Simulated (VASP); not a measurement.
The cell holds one LiH (rock salt) (110) slab, with vacuum along c, ions free to move until forces fall under 0.03 eV/Å, no reconstruction beyond this cell, dipole correction on. Ionisation potential and electron affinity count from the cell's own band edges, surface states included.

Data:

```xyz
20
Lattice="2.8273 0.0000 0.0000 0.0000 3.9984 0.0000 0.0000 0.0000 28.8363" Properties=species:S:1:pos:R:3 pbc="T T T"
Li     0.0000     0.0000     8.1800
Li     1.4136     1.9992     9.3622
Li     0.0000     0.0000    10.9034
Li     1.4136     1.9992    12.2865
Li     0.0000     0.0000    13.7174
Li     1.4136     1.9992    15.1189
Li     0.0000     0.0000    16.5497
Li     1.4136     1.9992    17.9328
Li     0.0000     0.0000    19.4740
Li     1.4136     1.9992    20.6563
H      1.4136     0.0000     9.4230
H      0.0000     1.9992     8.0717
H      1.4136     0.0000    12.2904
H      0.0000     1.9992    10.8889
H      1.4136     0.0000    15.1218
H      0.0000     1.9992    13.7145
H      1.4136     0.0000    17.9473
H      0.0000     1.9992    16.5459
H      1.4136     0.0000    20.7646
H      0.0000     1.9992    19.4133
```

Calculation: PBE GGA, VASP's PBE PAW potentials (set 64) (plane waves; VASP). Numerical set-up: 450 eV cut-off, 7×5×1 Γ-centred mesh, Gaussian smearing of 0.050 eV, potentials Li_sv H.

Slab and bulk use different k-meshes, so the surface energy is good to a few per cent at best.

Question: Predict its surface energy, ionisation potential, electron affinity.

Answer: 
The surface energy is 0.73 J/m². The ionisation potential is 4.38 eV and the electron affinity comes out as 1.32 eV.

The cell is a thin slab with vacuum, built from LiH (rock salt): (110) face.
